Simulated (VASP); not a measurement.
# Rh in VASP: single point with LDA

Aim: the single point of Rh with LDA.

All numbers are computed with VASP 6.6.1; they aren't measurements. Logs are shortened: lines on timing, memory, paths and dates and some standing lists are left out, and cuts for length are marked.

## 1. Starting point

The cell holds a slab with vacuum, 5 atoms: a = 2.654 Å, b = 2.654 Å, c = 22.514 Å, α = 90.00°, β = 90.00°, γ = 60.00°.

The slab is cut from a database's or a generator's crystal, which needn't be the stable form of the element.

## 2. Single point, LDA

INCAR

```
PREC = Accurate
ENCUT = 520
EDIFF = 1E-6
ISMEAR = -1
SIGMA = 0.05
LREAL = F
LASPH = T
NELM = 80
ALGO = Normal
ISIF = 2
LWAVE = F
LCHARG = F
NBANDS = 46
```

KPOINTS

```
Automatic mesh
0
Gamma
  18 18 1
```

POSCAR

```
Rh
1.0
    2.6542658768      0.0000000000      0.0000000000
    1.3271329384      2.2986616777      0.0000000000
    0.0000000000      0.0000000000     22.5138794937
Rh
5
Direct
    0.0000000000      0.0000000000      0.6906498197
    0.6666666667      0.6666666667      0.5962605760
    0.3333333333      0.3333333333      0.5000000000
    0.0000000000      0.0000000000      0.4037394240
    0.6666666667      0.6666666667      0.3093501803
```

Potentials or basis: VASP PAW LDA potentials, release 64 (Rh_pv).

Started as:

```console
cat potpaw_LDA.64/Rh_pv/POTCAR > POTCAR
mpirun -np 1 vasp_std > vasp.out
```

OUTCAR:

```text
PREC = Accurate
   ENCUT = 520
   EDIFF = 1E-6
   ISMEAR = -1
   LREAL = F
   LASPH = T
   NELM = 80
   ISIF = 2

 ion  position               nearest neighbor table
   1  0.000  0.000  0.691-   2 2.62   2 2.62   2 2.62
   2  0.667  0.667  0.596-   1 2.62   1 2.62   1 2.62   3 2.65   3 2.65   3 2.65
   3  0.333  0.333  0.500-   2 2.65   4 2.65   2 2.65   4 2.65   4 2.65   2 2.65
   4  0.000  0.000  0.404-   5 2.62   5 2.62   5 2.62   3 2.65   3 2.65   3 2.65
   5  0.667  0.667  0.309-   4 2.62   4 2.62   4 2.62

  LATTYP: Found a hexagonal cell.
 ALAT       =     2.6542658768
 C/A-ratio  =     8.4821493169

  Lattice vectors:

 A1 = (  -1.3271329384,  -2.2986616777,   0.0000000000)
 A2 = (   2.6542658768,   0.0000000000,   0.0000000000)
 A3 = (   0.0000000000,   0.0000000000,  22.5138794937)

Analysis of symmetry for initial positions (statically):
=====================================================================
 Subroutine PRICEL returns:
 Original cell was already a primitive cell.

 Routine SETGRP: Setting up the symmetry group for a
 hexagonal supercell.

 Subroutine GETGRP returns: Found 12 space group operations
 (whereof  6 operations were pure point group operations)
 out of a pool of 24 trial point group operations.

The static configuration has the point symmetry C_3v.
 The point group associated with its full space group is D_3d.

Analysis of symmetry for dynamics (positions and initial velocities):
=====================================================================
 Subroutine PRICEL returns:
 Original cell was already a primitive cell.

 Routine SETGRP: Setting up the symmetry group for a
 hexagonal supercell.

 Subroutine GETGRP returns: Found 12 space group operations
 (whereof  6 operations were pure point group operations)
 out of a pool of 24 trial point group operations.

The dynamic configuration has the point symmetry C_3v.
 The point group associated with its full space group is D_3d.

 Subroutine INISYM returns: Found 12 space group operations
 (whereof  6 operations are pure point group operations),
 and found     1 'primitive' translations

----------------------------------------------------------------------------------------

                                     Primitive cell
[... 95 lines left out ...]
   ENCUT  =  520.0 eV  38.22 Ry    6.18 a.u.   4.94  4.94 41.86*2*pi/ulx,y,z
   NELM   =     80;   NELMIN=  2; NELMDL= -5     # of ELM steps
   EDIFF  = 0.1E-05   stopping-criterion for ELM
   LREAL  =      F    real-space projection
   EDIFFG = 0.1E-04   stopping-criterion for IOM
   NSW    =      0    number of steps for IOM
   IBRION =     -1    ionic relax: 0-MD 1-quasi-New 2-CG
   NFREE  =      0    steps in history (QN), initial steepest desc. (CG)
   ISIF   =      2    stress and relaxation
   ISYM   =      2    0-nonsym 1-usesym 2-fastsym
   POTIM  = 0.5000    time-step for ionic-motion
   TEBEG  =    0.0;   TEEND  =   0.0 temperature during run
   PSTRESS=    0.0 pullay stress
   NELECT =      75.0000    total number of electrons
   NUPDOWN=      -1.0000    fix difference up-down
   EMIN   =  10.00;   EMAX   =-10.00  energy-range for DOS
   EFERMI =   0.00;   METHOD = LEGACY
   ISMEAR =    -1;   SIGMA  =   0.05  broadening in eV -4-tet -1-fermi 0-gaus
   EFERMI_NEDOS =   21; number of points for ismear=-14 and -15
   IALGO  =     38    algorithm
   IMIX   =      4    mixing-type and parameters
     AMIX     =   0.40;   BMIX     =  1.00
     AMIX_MAG =   1.60;   BMIX_MAG =  1.00
  volume/ion in A,a.u.               =      27.47       185.39
  Fermi-wavevector in a.u.,A,eV,Ry     =   1.338049  2.528546 24.359528  1.790375
  Thomas-Fermi vector in A             =   2.466550
   LORBIT       =      0    0 simple, 1 ext, 2 COOP (PROOUT), +10 PAW based schemes
   GGA     = CA    functional components
   LHFCALC =     F    Hartree Fock is set to
   AEXX    =    0.0000 exact exchange contribution
   IVDW    =     0    specifies the selected vdW correction
   LEPSILON=     F    determine dielectric tensor
   LRPA    =     F    only Hartree local field effects (RPA)
 non-spin polarized calculation
  energy-cutoff  :      520.00
  volume of cell :      137.36
 maximum number of plane-waves:      3761
   NGX =  9   NGY =  9   NGZ = 83

 number of electron      75.0000004 magnetization

 Free energy of the ion-electron system (eV)
  ---------------------------------------------------
  ext. energy  EPLUGINS =         0.00000000
  ---------------------------------------------------
  free energy    TOTEN  =       -41.48101744 eV

  energy without entropy =      -41.42403743  energy(sigma->0) =      -41.45252744

 E-fermi :   3.1096     XC(G=0):  -7.8952

 val. band max:        3.1023140209   @ k =   0.5000   0.1667   0.0000
 cond. band min:       3.1115710272   @ k =  -0.4444   0.2778   0.0000
 fundamental gap:      0.0092570063
 Fermi energy:         3.1095720471

 k-point     1 :       0.0000    0.0000    0.0000
  band No.  band energies     occupation
      1     -43.9288      2.00000
      2     -43.6969      2.00000
      3     -43.3588      2.00000
      4     -43.2674      2.00000
      5     -43.2674      2.00000
      6     -43.2491      2.00000
[... 1165 lines left out ...]
     45       9.3560      0.00000
     46      11.5385      0.00000

 [... further k-points ...]

------------------------ aborting loop because EDIFF is reached ----------------------------------------

  FORCE on cell =-STRESS in cart. coord.  units (eV):
  Direction    XX          YY          ZZ          XY          YZ          ZX
  --------------------------------------------------------------------------------------
  -------------------------------------------------------------------------------------
  Total       -2.4930573     -2.4930573      0.2321112      0.0000000      0.0000000      0.0000000
  in kB      -29.0785691    -29.0785691      2.7073030      0.0000000      0.0000000      0.0000000
  external PRESSURE =     -18.4832784 kB  Pullay stress =       0.0000000 kB

 VOLUME and BASIS-vectors are now :
 -----------------------------------------------------------------------------
  energy-cutoff  :      520.00
  volume of cell :      137.36
      direct lattice vectors                 reciprocal lattice vectors
     2.654265877  0.000000000  0.000000000     0.376752008 -0.217517873  0.000000000
     1.327132938  2.298661678  0.000000000     0.000000000  0.435035747  0.000000000
     0.000000000  0.000000000 22.513879494     0.000000000  0.000000000  0.044417045

 POSITION                                       TOTAL-FORCE (eV/Angst)
 -----------------------------------------------------------------------------------
      0.00000      0.00000     15.54921         0.000000     -0.000000      0.045338
      2.65427      1.53244     13.42414        -0.000000     -0.000000     -0.029942
      1.32713      0.76622     11.25694        -0.000000      0.000000      0.000000
      0.00000      0.00000      9.08974         0.000000      0.000000      0.029942
      2.65427      1.53244      6.96467        -0.000000      0.000000     -0.045338
 -----------------------------------------------------------------------------------
    total drift:                               -0.000000     -0.000000      0.000362

  FREE ENERGIE OF THE ION-ELECTRON SYSTEM (eV)
  ---------------------------------------------------
  free  energy   TOTEN  =       -41.4810174414 eV

  energy  without entropy=      -41.4240374340  energy(sigma->0) =      -41.45252744
```

stdout:

```text
POSCAR found type information on POSCAR Rh
 POSCAR found :  1 types and       5 ions
 scaLAPACK will be used
 LDA part: xc-table for (Slater(with rela. corr.)+CA(PZ))
 , standard interpolation
 POSCAR, INCAR and KPOINTS ok, starting setup
 FFT: planning ... GRIDC
 FFT: planning ... GRID_SOFT
 FFT: planning ... GRID
 WAVECAR not read
 entering main loop
```

It took 3.9 min on 1 thread of AMD EPYC 9R45 (Zen 5), shared host; peak memory 0.25 GiB.

What came out:

```yaml
Free_energy: -41.4810 eV
Largest_force: 0.045 eV/Å
Band_gap_on_the_k_mesh: none (metal or under the smearing width)
```

Forces in eV/Å, atoms in the order of the input:
```
Rh   0.000  0.000  0.045
Rh   0.000  0.000 -0.030
Rh   0.000  0.000  0.000
Rh   0.000  0.000  0.030
Rh   0.000  0.000 -0.045
```

Levels at points of the mesh, in eV from the Fermi level:
```
           k point  band 35  band 36  band 37  band 38  band 39  band 40
(0.00, 0.00, 0.00)    -1.07    -1.07    -0.99    -0.99    -0.51    -0.51
(0.50, 0.00, 0.00)     0.61     0.63     0.68     0.89     1.14     1.17
```
